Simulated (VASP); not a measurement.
Data:

```xyz
1
Lattice="0.0000 1.7883 1.7883 1.7883 0.0000 1.7883 1.7883 1.7883 0.0000" Properties=species:S:1:pos:R:3 pbc="T T T"
Cu     0.0000     0.0000     0.0000
```

Calculation: r2SCAN meta-GGA, VASP's PBE PAW potentials (set 64) (plane waves; VASP). Settings: 480 eV cut-off, 22×22×22 Γ-centred mesh, first-order Methfessel-Paxton smearing of 0.10 eV, potentials Cu.

Stress in GPa, positive for a compressed cell; the cube axes lie along x, y and z, and the ions stay on their sites.

| strain | σxx | σyy | σzz |
|---|---|---|---|
| none | 0.37 | 0.37 | 0.37 |
| εxx = +0.5 %, εyy = +0.5 % | -1.32 | -1.32 | -1.13 |
| εxx = -0.5 %, εyy = -0.5 % | 2.16 | 2.16 | 1.92 |
| εxx = +1.0 %, εyy = +1.0 % | -2.94 | -2.94 | -2.50 |
| εxx = -1.0 %, εyy = -1.0 % | 4.08 | 4.08 | 3.50 |
| εxx = +1.5 %, εyy = +1.5 % | -4.51 | -4.51 | -3.73 |
| εxx = -1.5 %, εyy = -1.5 % | 6.10 | 6.10 | 5.16 |
| εxx = +2.0 %, εyy = +2.0 % | -6.00 | -6.00 | -4.90 |
| εxx = -2.0 %, εyy = -2.0 % | 8.23 | 8.23 | 6.92 |

Fit C11 and C12 to these rows, and predict the stress for εxx = +3.0 %, εyy = +3.0 %.

Least squares on Δσ_i = −C11 ε_i − C12 (ε_j + ε_k) over all components shown gives C11 = 206 GPa and C12 = 148 GPa, and so σxx, σyy, σzz = -10.26, -10.26, -8.53 GPa. The run gave -8.54, -8.54, -7.08 GPa; the difference holds the non-linear terms and numerical noise.

Left out are shears, moved atoms, failed runs and, from the fit, strains over 2.5 %.

The compound is Cu in the fcc structure.
